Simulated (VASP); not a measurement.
# Cr2N (Cmmm) in VASP: notebook

Cr2N is run at these levels: PBE; tasks: single point, relaxation of cell and atoms.

All numbers are computed with VASP 6.6.1; they aren't measurements. Logs are shortened: lines on timing, memory, paths and dates and some standing lists are left out, and cuts for length are marked.

## 1. The cell of the first run

It takes space group Cmmm (No. 65, orthorhombic). The conventional cell has a = 4.774 Å, b = 4.874 Å, c = 2.922 Å, α = 90.00°, β = 90.00°, γ = 90.00°. Within 2.5 Å of Cr (site symmetry 2mm) lie 2 N at 1.88 Å and 4 Cr at 2.37 to 2.44 Å. N (site symmetry mmm) has 4 Cr at 1.88 Å within 2.5 Å.

The cell was generated, and may not be a known phase.

## 2. Single point, PBE

INCAR

```
SYSTEM = Cr2N
  PREC = Accurate
  ENCUT = 600
  EDIFF = 1E-6
  ISMEAR = 0
  SIGMA = 0.1
  LREAL = .False.
  LASPH = .True.
  NELM = 120
  ALGO = Normal
  ISIF = 2
  LWAVE = .False.
  LCHARG = .False.
  GGA = PE
  NBANDS = 22
  GGA_COMPAT = .False.
```

KPOINTS

```
Automatic mesh
0
Gamma
  14 14 16
  0 0 0
```

POSCAR

```
Cr2N
1.0
    2.3870700381     -2.4372489515      0.0000000000
    2.3870700381      2.4372489515      0.0000000000
    0.0000000000      0.0000000000      2.9216225200
Cr N
2 1
Direct
    0.7516913842      0.7516913842      0.0000000000
    0.2483086158      0.2483086158      0.0000000000
    0.0000000000      0.0000000000      0.5000000000
```

Potentials or basis: VASP PAW PBE potentials, release 64 (Cr_pv, N).

Run with:

```sh
> cat potpaw_PBE.64/Cr_pv/POTCAR potpaw_PBE.64/N/POTCAR > POTCAR
> mpirun -np 1 vasp_std > vasp.out
```

OUTCAR:

```text
SYSTEM = Cr2N
   PREC = Accurate
   ENCUT = 600
   EDIFF = 1E-6
   ISMEAR = 0
   LREAL = .False.
   LASPH = .True.
   NELM = 120
   ISIF = 2
   GGA = PE

 ion  position               nearest neighbor table
   1  0.752  0.752  0.000-   3 1.88   3 1.88   2 2.37   2 2.40   2 2.44   2 2.44
   2  0.248  0.248  0.000-   3 1.88   3 1.88   1 2.37   1 2.40   1 2.44   1 2.44
   3  0.000  0.000  0.500-   1 1.88   2 1.88   1 1.88   2 1.88

  LATTYP: Found a base centered orthorhombic cell.
 ALAT       =     4.7741400762
 B/A-ratio  =     1.0210211316
 C/A-ratio  =     0.6119683280

  Lattice vectors:

 A1 = (   2.3870700381,  -2.4372489515,   0.0000000000)
 A2 = (   2.3870700381,   2.4372489515,   0.0000000000)
 A3 = (   0.0000000000,   0.0000000000,   2.9216225200)

Analysis of symmetry for initial positions (statically):
=====================================================================
 Subroutine PRICEL returns:
 Original cell was already a primitive cell.

 Routine SETGRP: Setting up the symmetry group for a
 base centered orthorhombic supercell.

 Subroutine GETGRP returns: Found  8 space group operations
 (whereof  8 operations were pure point group operations)
 out of a pool of  8 trial point group operations.

The static configuration has the point symmetry D_2h.

Analysis of symmetry for dynamics (positions and initial velocities):
=====================================================================
 Subroutine PRICEL returns:
 Original cell was already a primitive cell.

 Routine SETGRP: Setting up the symmetry group for a
 base centered orthorhombic supercell.

 Subroutine GETGRP returns: Found  8 space group operations
 (whereof  8 operations were pure point group operations)
 out of a pool of  8 trial point group operations.

The dynamic configuration has the point symmetry D_2h.

 Subroutine INISYM returns: Found  8 space group operations
 (whereof  8 operations are pure point group operations),
 and found     1 'primitive' translations

----------------------------------------------------------------------------------------

                                     Primitive cell

  volume of cell :      33.9953

  direct lattice vectors                    reciprocal lattice vectors
     2.387070038 -2.437248951  0.000000000     0.209461805 -0.205149334  0.000000000
     2.387070038  2.437248951  0.000000000     0.209461805  0.205149334  0.000000000
     0.000000000  0.000000000  2.921622520     0.000000000  0.000000000  0.342275565

  length of vectors
     3.411493195  3.411493195  2.921622520     0.293190207  0.293190207  0.342275565

  position of ions in fractional coordinates (direct lattice)
     0.751691384  0.751691384  0.000000000
     0.248308616  0.248308616  0.000000000
     0.000000000  0.000000000  0.500000000

  ion indices of the primitive-cell ions
   primitive index   ion index
                 1           1
                 2           2
                 3           3

----------------------------------------------------------------------------------------

 KPOINTS: Automatic mesh

Automatic generation of k-mesh.
 Grid dimensions read from file:
 generate k-points for:   14   14   16

 Generating k-lattice:

  Cartesian coordinates                     Fractional coordinates (reciprocal lattice)
     0.014961558 -0.014653524  0.000000000     0.071428571  0.000000000  0.000000000
     0.014961558  0.014653524  0.000000000     0.000000000  0.071428571  0.000000000
     0.000000000  0.000000000  0.021392223     0.000000000  0.000000000  0.062500000

  Length of vectors
     0.020942158  0.020942158  0.021392223

  Shift w.r.t. Gamma in fractional coordinates (k-lattice)
     0.000000000  0.000000000  0.000000000

 Subroutine IBZKPT returns following result:
 ===========================================

 Found    513 irreducible k-points:

 Following reciprocal coordinates:
            Coordinates               Weight
  0.000000  0.000000  0.000000      1.000000
  0.071429  0.000000  0.000000      4.000000
  0.142857  0.000000  0.000000      4.000000
  0.214286  0.000000  0.000000      4.000000
  0.285714  0.000000  0.000000      4.000000
  0.357143  0.000000  0.000000      4.000000
[... 16 lines left out ...]
  0.214286  0.142857  0.000000      4.000000
  0.285714  0.142857  0.000000      4.000000
 [... further k-points ...]
   k-points           NKPTS =    513   k-points in BZ     NKDIM =    513   number of bands    NBANDS=     22
   number of dos      NEDOS =    301   number of ions     NIONS =      3
   total plane-waves  NPLWV =  18816
   dimension x,y,z NGX =    28 NGY =   28 NGZ =   24
   dimension x,y,z NGXF=    56 NGYF=   56 NGZF=   48
   ions per type =               2   1
   NGX,Y,Z   is equivalent  to a cutoff of  13.64, 13.64, 13.66 a.u.
   NGXF,Y,Z  is equivalent  to a cutoff of  27.29, 27.29, 27.31 a.u.
 SYSTEM =  Cr2N
   PREC   = accura    normal or accurate (medium, high low for compatibility)
   ISTART =      0    job   : 0-new  1-cont  2-samecut
   ICHARG =      2    charge: 1-file 2-atom 10-const
   ISPIN  =      1    spin polarized calculation?
   LNONCOLLINEAR =      F non collinear calculations
   LSORBIT =      F    spin-orbit coupling
   LASPH  =      T    aspherical Exc in radial PAW
   ENCUT  =  600.0 eV  44.10 Ry    6.64 a.u.   6.81  6.81  5.84*2*pi/ulx,y,z
   NELM   =    120;   NELMIN=  2; NELMDL= -5     # of ELM steps
   EDIFF  = 0.1E-05   stopping-criterion for ELM
   LREAL  =      F    real-space projection
   EDIFFG = 0.1E-04   stopping-criterion for IOM
   NSW    =      0    number of steps for IOM
   IBRION =     -1    ionic relax: 0-MD 1-quasi-New 2-CG
   NFREE  =      0    steps in history (QN), initial steepest desc. (CG)
   ISIF   =      2    stress and relaxation
   ISYM   =      2    0-nonsym 1-usesym 2-fastsym
   POTIM  = 0.5000    time-step for ionic-motion
   TEBEG  =    0.0;   TEEND  =   0.0 temperature during run
   PSTRESS=    0.0 pullay stress
   NELECT =      29.0000    total number of electrons
   NUPDOWN=      -1.0000    fix difference up-down
   EMIN   =  10.00;   EMAX   =-10.00  energy-range for DOS
   EFERMI =   0.00;   METHOD = LEGACY
   ISMEAR =     0;   SIGMA  =   0.10  broadening in eV -4-tet -1-fermi 0-gaus
   EFERMI_NEDOS =   21; number of points for ismear=-14 and -15
   IALGO  =     38    algorithm
   IMIX   =      4    mixing-type and parameters
     AMIX     =   0.40;   BMIX     =  1.00
     AMIX_MAG =   1.60;   BMIX_MAG =  1.00
  volume/ion in A,a.u.               =      11.33        76.47
  Fermi-wavevector in a.u.,A,eV,Ry     =   1.552629  2.934044 32.798990  2.410658
  Thomas-Fermi vector in A             =   2.656977
   LORBIT       =      0    0 simple, 1 ext, 2 COOP (PROOUT), +10 PAW based schemes
   GGA     = PE    functional components
   LHFCALC =     F    Hartree Fock is set to
   AEXX    =    0.0000 exact exchange contribution
   IVDW    =     0    specifies the selected vdW correction
   LEPSILON=     F    determine dielectric tensor
   LRPA    =     F    only Hartree local field effects (RPA)
 non-spin polarized calculation
 Gauss-broadening in eV      SIGMA  =   0.10
  energy-cutoff  :      600.00
  volume of cell :       34.00
 maximum number of plane-waves:      1164
   NGX = 13   NGY = 13   NGZ = 11

 number of electron      29.0000008 magnetization

 Free energy of the ion-electron system (eV)
  ---------------------------------------------------
  ext. energy  EPLUGINS =         0.00000000
  ---------------------------------------------------
  free energy    TOTEN  =       -25.74344154 eV

  energy without entropy =      -25.72523923  energy(sigma->0) =      -25.73434038

 E-fermi :   8.5757     XC(G=0): -12.5010

 val. band max:        8.5754220661   @ k =   0.3571   0.3571   0.0625
 cond. band min:       8.5775247423   @ k =  -0.4286   0.1429   0.1250
 fundamental gap:      0.0021026762
 Fermi energy:         8.5756936059

 k-point     1 :       0.0000    0.0000    0.0000
  band No.  band energies     occupation
      1     -35.0294      2.00000
      2     -34.8071      2.00000
      3     -34.6408      2.00000
      4     -34.4523      2.00000
      5     -34.2362      2.00000
      6     -34.2230      2.00000
[... 14 lines left out ...]
     21      12.4992      0.00000
     22      14.0934      0.00000

 k-point     2 :       0.0714    0.0000    0.0000
  band No.  band energies     occupation
      1     -35.0205      2.00000
      2     -34.8005      2.00000
      3     -34.6384      2.00000
      4     -34.4546      2.00000
      5     -34.2469      2.00000
      6     -34.2311      2.00000
[... 14 lines left out ...]
     21      12.3520      0.00000
     22      14.2875      0.00000

 k-point     3 :       0.1429    0.0000    0.0000
  band No.  band energies     occupation
      1     -34.9943      2.00000
      2     -34.7810      2.00000
      3     -34.6315      2.00000
      4     -34.4611      2.00000
      5     -34.2786      2.00000
      6     -34.2547      2.00000
[... 14 lines left out ...]
     21      12.3241      0.00000
     22      14.6256      0.00000

 k-point     4 :       0.2143    0.0000    0.0000
  band No.  band energies     occupation
      1     -34.9518      2.00000
      2     -34.7493      2.00000
      3     -34.6206      2.00000
      4     -34.4716      2.00000
      5     -34.3292      2.00000
      6     -34.2924      2.00000
[... 14 lines left out ...]
     21      12.7039      0.00000
     22      14.7878      0.00000

 k-point     5 :       0.2857    0.0000    0.0000
  band No.  band energies     occupation
      1     -34.8951      2.00000
      2     -34.7065      2.00000
      3     -34.6062      2.00000
      4     -34.4854      2.00000
      5     -34.3950      2.00000
      6     -34.3417      2.00000
[... 14 lines left out ...]
     21      13.0809      0.00000
     22      14.6382      0.00000

 k-point     6 :       0.3571    0.0000    0.0000
  band No.  band energies     occupation
      1     -34.8270      2.00000
      2     -34.6541      2.00000
      3     -34.5895      2.00000
      4     -34.5016      2.00000
      5     -34.4712      2.00000
      6     -34.3999      2.00000
[... 14 lines left out ...]
     21      13.3970      0.00000
     22      14.2648      0.00000

 k-point     7 :       0.4286    0.0000    0.0000
  band No.  band energies     occupation
      1     -34.7537      2.00000
      2     -34.5951      2.00000
      3     -34.5726      2.00000
      4     -34.5496      2.00000
      5     -34.5181      2.00000
      6     -34.4636      2.00000
[... 324 lines left out ...]
      6     -34.2410      2.00000
[... 14 lines left out ...]
     21      12.1426      0.00000
     22      15.1384      0.00000

 k-point    21 :      -0.0714    0.0714    0.0000
  band No.  band energies     occupation
      1     -35.0344      2.00000
      2     -34.7751      2.00000
      3     -34.6370      2.00000
      4     -34.4558      2.00000
      5     -34.2590      2.00000
      6     -34.2332      2.00000
[... 14 lines left out ...]
     21      12.1785      0.00000
     22      14.7092      0.00000

 k-point    22 :       0.1429    0.1429    0.0000
  band No.  band energies     occupation
      1     -34.8772      2.00000
      2     -34.8301      2.00000
      3     -34.6197      2.00000
      4     -34.4725      2.00000
      5     -34.4065      2.00000
      6     -34.2080      2.00000
[... 14 lines left out ...]
     21      12.9460      0.00000
     22      14.2976      0.00000

 k-point    23 :       0.2143    0.1429    0.0000
  band No.  band energies     occupation
      1     -34.8337      2.00000
      2     -34.8026      2.00000
      3     -34.6083      2.00000
      4     -34.4885      2.00000
      5     -34.4834      2.00000
      6     -34.2094      2.00000
[... 14 lines left out ...]
     21      13.2621      0.00000
     22      14.4030      0.00000

 k-point    24 :       0.2857    0.1429    0.0000
  band No.  band energies     occupation
      1     -34.8221      2.00000
      2     -34.7284      2.00000
      3     -34.5941      2.00000
      4     -34.5696      2.00000
      5     -34.4969      2.00000
      6     -34.2272      2.00000
[... 14 lines left out ...]
     21      13.5108      0.00000
     22      14.3533      0.00000

 [... further k-points ...]

------------------------ aborting loop because EDIFF is reached ----------------------------------------

  FORCE on cell =-STRESS in cart. coord.  units (eV):
  Direction    XX          YY          ZZ          XY          YZ          ZX
  --------------------------------------------------------------------------------------
  -------------------------------------------------------------------------------------
  Total        0.0578098     -0.1004586      0.1235109     -0.0000000      0.0000000      0.0000000
  in kB        2.7245395     -4.7345466      5.8209861     -0.0000000      0.0000000      0.0000000
  external PRESSURE =       1.2703263 kB  Pullay stress =       0.0000000 kB

 VOLUME and BASIS-vectors are now :
 -----------------------------------------------------------------------------
  energy-cutoff  :      600.00
  volume of cell :       34.00
      direct lattice vectors                 reciprocal lattice vectors
     2.387070038 -2.437248951  0.000000000     0.209461805 -0.205149334  0.000000000
     2.387070038  2.437248951  0.000000000     0.209461805  0.205149334  0.000000000
     0.000000000  0.000000000  2.921622520     0.000000000  0.000000000  0.342275565

 POSITION                                       TOTAL-FORCE (eV/Angst)
 -----------------------------------------------------------------------------------
      3.58868      0.00000      0.00000        -0.062727      0.000000      0.000000
      1.18546      0.00000      0.00000         0.062727      0.000000     -0.000000
      0.00000      0.00000      1.46081         0.000000      0.000000      0.000000
 -----------------------------------------------------------------------------------
    total drift:                                0.000000     -0.000000     -0.000000

  FREE ENERGIE OF THE ION-ELECTRON SYSTEM (eV)
  ---------------------------------------------------
  free  energy   TOTEN  =       -25.7434415378 eV

  energy  without entropy=      -25.7252392257  energy(sigma->0) =      -25.73434038
```

Wall time 4.7 min (1 thread of Oxide Virtual Turin-like, shared host); peak memory 0.45 GiB.

Results:

* Free energy: -25.7434 eV
* Pressure: 0.1 GPa
* Largest force: 0.063 eV/Å
* Band gap on the k mesh: zero (an odd number of electrons rules out a gap without spin polarisation)

Forces on the atoms (eV/Å):
```
Cr  -0.063  0.000  0.000
Cr   0.063  0.000  0.000
N    0.000  0.000  0.000
```

Levels at points of the mesh, in eV from the Fermi level:
| k point | band 10 | band 11 | band 12 | band 13 | band 14 | band 15 | band 16 | band 17 | band 18 | band 19 |
| --- | --- | --- | --- | --- | --- | --- | --- | --- | --- | --- |
| (0.00, 0.00, 0.00) | -5.48 | -3.93 | -3.03 | -0.35 | -0.25 | 0.67 | 1.07 | 1.24 | 2.00 | 2.99 |
| (0.50, 0.00, 0.00) | -4.98 | -1.98 | -1.43 | -0.82 | -0.11 | 0.27 | 0.28 | 0.30 | 0.41 | 1.65 |
| (0.50, 0.50, 0.00) | -5.31 | -2.43 | -2.25 | -1.40 | -1.10 | 0.18 | 0.48 | 1.27 | 1.52 | 3.42 |
| (0.00, 0.00, 0.50) | -3.45 | -3.12 | -3.09 | -2.11 | -1.94 | -0.67 | 1.68 | 1.73 | 2.04 | 2.54 |
| (0.50, 0.00, 0.50) | -4.32 | -1.79 | -1.21 | -1.19 | -0.46 | -0.32 | 0.49 | 0.53 | 0.82 | 1.69 |
| (0.50, 0.50, 0.50) | -4.83 | -1.97 | -0.99 | -0.84 | 0.21 | 0.59 | 1.06 | 1.73 | 1.83 | 2.02 |

Caveat: the run has no spin polarisation.

[end of part 1 of 2]

The gap in the log of VASP goes by the Fermi energy; the results here count the filled bands.